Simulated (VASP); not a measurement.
Calculation: PBE GGA, VASP's PBE PAW potentials (set 64) (plane waves; VASP).

A VASP calculation is set up with these files.

File POSCAR:
```
LaB
1
    3.8880476377     0.0000000000     0.0000000000
   -1.9440238188     3.3671481014     0.0000000000
    0.0000000000     0.0000000000     6.8056349679
La B
2 2
Direct
  0.0000000000   0.0000000000   0.0000000000
  0.0000000000   0.0000000000   0.5000000000
  0.3333330000   0.6666670000   0.2500000000
  0.6666670000   0.3333330000   0.7500000000
```

INCAR:
```
SYSTEM = LaB
PREC = Accurate; ENCUT = 520; LREAL = F
LASPH = T; ICHARG = 11
EDIFF = 1E-7; NELM = 100; ALGO = Normal
LMAXMIX = 6
ISMEAR = 0; SIGMA = 0.05
GGA = PE
LWAVE = F; LCHARG = F; LORBIT = 11
```

File KPOINTS:
```
k-points along high-symmetry lines
10
Line-mode
Reciprocal
  0.000000   0.000000   0.000000 ! GAMMA
  0.500000   0.000000   0.000000 ! M

  0.500000   0.000000   0.000000 ! M
  0.333333   0.333333   0.000000 ! K

  0.333333   0.333333   0.000000 ! K
  0.000000   0.000000   0.000000 ! GAMMA

  0.000000   0.000000   0.000000 ! GAMMA
  0.000000   0.000000   0.500000 ! A

  0.000000   0.000000   0.500000 ! A
  0.500000   0.000000   0.500000 ! L

  0.500000   0.000000   0.500000 ! L
  0.333333   0.333333   0.500000 ! H

  0.333333   0.333333   0.500000 ! H
  0.000000   0.000000   0.500000 ! A

  0.500000   0.000000   0.500000 ! L
  0.500000   0.000000   0.000000 ! M

  0.333333   0.333333   0.500000 ! H
  0.333333   0.333333   0.000000 ! K
```

POTCAR, in this order: La B (PBE.64 set). Program: vasp_std. Read from the step before: CHGCAR.

What VASP printed:

File OSZICAR:
```
       N       E                     dE             d eps       ncg     rms          rms(c)
DAV:   1     0.288150412348E+03    0.28815E+03   -0.10041E+04  3240   0.210E+03
DAV:   2     0.324548742406E+02   -0.25570E+03   -0.25199E+03  5440   0.356E+02
DAV:   3    -0.163835972349E+02   -0.48838E+02   -0.47069E+02  5570   0.199E+02
DAV:   4    -0.203054516987E+02   -0.39219E+01   -0.37843E+01  6344   0.510E+01
DAV:   5    -0.206252607879E+02   -0.31981E+00   -0.30654E+00  5808   0.143E+01
DAV:   6    -0.206571508089E+02   -0.31890E-01   -0.31623E-01  6320   0.451E+00
DAV:   7    -0.206589158826E+02   -0.17651E-02   -0.17635E-02  5904   0.113E+00
DAV:   8    -0.206590413479E+02   -0.12547E-03   -0.12543E-03  6312   0.290E-01
DAV:   9    -0.206590490850E+02   -0.77371E-05   -0.77363E-05  5912   0.655E-02
DAV:  10    -0.206590496306E+02   -0.54553E-06   -0.54614E-06  6248   0.181E-02
DAV:  11    -0.206590496660E+02   -0.35413E-07   -0.34532E-07  4888   0.432E-03
   1 F= -.20659050E+02 E0= -.20652311E+02  d E =-.134776E-01
```

OUTCAR:
```
 val. band max:        6.7639579067   @ k =   0.4630   0.0741   0.0000

 cond. band min:       6.7755337836   @ k =   0.1111   0.0000   0.5000



 k-point     1 :       0.0000    0.0000    0.0000
  band No.  band energies     occupation
      1     -25.1942      2.00000
      2     -24.9932      2.00000
      3     -10.0397      2.00000
      4      -8.5337      2.00000
      5      -8.5336      2.00000
      6      -8.3207      2.00000
      7      -8.3207      2.00000
      8      -8.2626      2.00000
      9       0.2634      2.00000
     10       2.6299      2.00000
     11       4.5343      2.00000
     12       6.0306      2.00000
     13       6.0306      2.00000
     14       6.6413      1.99965
     15       7.7189      0.00000
     16       7.8173      0.00000
     17       7.8173      0.00000
     18       9.1460      0.00000

 k-point     2 :       0.0556    0.0000    0.0000
  band No.  band energies     occupation
      1     -25.1914      2.00000
      2     -24.9906      2.00000
      3     -10.0324      2.00000
      4      -8.5673      2.00000
      5      -8.5405      2.00000
      6      -8.3481      2.00000
      7      -8.3264      2.00000
      8      -8.2590      2.00000
      9       0.3211      2.00000
     10       2.5566      2.00000
     11       4.6073      2.00000
     12       6.0482      2.00000
     13       6.0749      2.00000
     14       6.6636      1.99679
     15       7.5980      0.00000
     16       7.6952      0.00000
     17       7.7607      0.00000
     18       8.9246      0.00000

 k-point     3 :       0.1111    0.0000    0.0000
  band No.  band energies     occupation
      1     -25.1833      2.00000
      2     -24.9831      2.00000
      3     -10.0112      2.00000
      4      -8.6622      2.00000
      5      -8.5602      2.00000
      6      -8.4259      2.00000
      7      -8.3427      2.00000
      8      -8.2485      2.00000
      9       0.4856      2.00000
     10       2.3622      2.00000
...
```

The density is held fixed in this step, so its total energy and stress have no physical meaning. The result is a metal: band 14 crosses the Fermi level between GAMMA and M. The lines "val. band max" and "cond. band min" therefore give only the nearest computed levels below and above the Fermi level, not the edges of a gap.

The structure was generated: LaB was put into the NiAs type type (P6_3/mmc), which need not be its known phase. It was relaxed first, which changed the volume by -26 %.
